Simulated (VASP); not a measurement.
VASP runs on ScAs (space group Fm-3m) share one base input (PBE GGA, plane waves, VASP's PBE PAW potentials (set 64)) and change the settings named in each case.

### INCAR
```
# general
SYSTEM  = ScAs
PREC    = Accurate
ENCUT   = 400   # plane-wave cut-off (eV)
LREAL   = .FALSE.
LASPH   = .TRUE.   # aspherical one-centre terms

# electronic loop
EDIFF   = 1E-6   # SCF stop (eV)
NELM    = 100   # most electronic steps
ALGO    = Normal   # blocked Davidson
LMAXMIX = 4

# smearing
ISMEAR  = 1   # Methfessel-Paxton
SIGMA   = 0.1   # width (eV)

# functional
GGA     = PE

# ions
ISIF    = 2

# output
LWAVE   = .FALSE.
LCHARG  = .FALSE.
```

File KPOINTS:
```
Automatic mesh
0
Gamma
10 10 10
0 0 0
```

File POSCAR:
```
ScAs
1
    0.0000000000     2.7411250000     2.7411250000
    2.7411250000     0.0000000000     2.7411250000
    2.7411250000     2.7411250000     0.0000000000
Sc As
1 1
Direct
  0.0000000000   0.0000000000   0.0000000000
  0.5000000000   0.5000000000   0.5000000000
```

POTCAR, in this order: Sc_sv As (PBE.64 set). Program: vasp_std.

```csv
change,pressure (GPa),electronic steps
base run,0.28,13
EDIFF = 1E-2,-2.29,8
EDIFF = 1E-3,-0.39,10
EDIFF = 1E-4,0.26,12
EDIFF = 1E-5,0.25,12
EDIFF = 1E-8,0.26,16
```

Left out are runs that ran out of time, are held back, or changed the cell or the kind of run, fixed moments of cells without a moment, rows past the twelfth, gaps on odd meshes, pressures of charged cells and columns that move by less than the noise.

The structure comes from a computed database's ScAs entry (Fm-3m); how it stands against other phases isn't given here. The cell was not relaxed at this level.
